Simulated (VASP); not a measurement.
VASP runs on TiN (rock salt) share one base input (PBE GGA, plane waves, VASP's PBE PAW potentials (set 64)) and change the settings named in each case.

**POSCAR**
```
TiN
1.0
  0.0000000000   2.1200000000   2.1200000000
  2.1200000000   0.0000000000   2.1200000000
  2.1200000000   2.1200000000   0.0000000000
Ti N
1 1
Cart
  0.0000000000   0.0000000000   0.0000000000
  2.1200000000   2.1200000000   2.1200000000
```

**INCAR**
```
! general
SYSTEM =TiN
PREC   =Accurate
ENCUT  =520
LREAL  =F   ! projection in real space or not
LASPH  =T   ! aspherical one-centre terms

! electronic loop
EDIFF  =1E-6   ! SCF stop (eV)
NELM   =100
ALGO   =Normal   ! blocked Davidson
LMAXMIX=4   ! l cut-off of mixed one-centre charges

! smearing
ISMEAR =1   ! Methfessel-Paxton
SIGMA  =0.1   ! width (eV)

! functional
GGA    =PE   ! PBE

! ions
ISIF   =2

! output
LWAVE  =F
LCHARG =F
```

**KPOINTS**
```
Automatic mesh
0
Gamma
13 13 13
0 0 0
```

POTCAR, in this order: Ti_sv N (PBE.64 set). Program: vasp_std.

```tsv
change	pressure (GPa)	electronic steps
base run	1.70	14
EDIFF = 1E-2	-5.87	10
EDIFF = 1E-3	1.97	12
EDIFF = 1E-4	1.46	13
EDIFF = 1E-5	1.70	14
EDIFF = 1E-8	1.79	17
```

Left out are runs that ran out of time, are held back, or changed the cell or the kind of run, fixed moments of cells without a moment, rows past the twelfth, gaps on odd meshes, pressures of charged cells and columns that move by less than the noise.

The compound is TiN in the rock salt structure. The cell was not relaxed at this level. The electron count is odd and the run is not spin-polarised, which forces a metal.
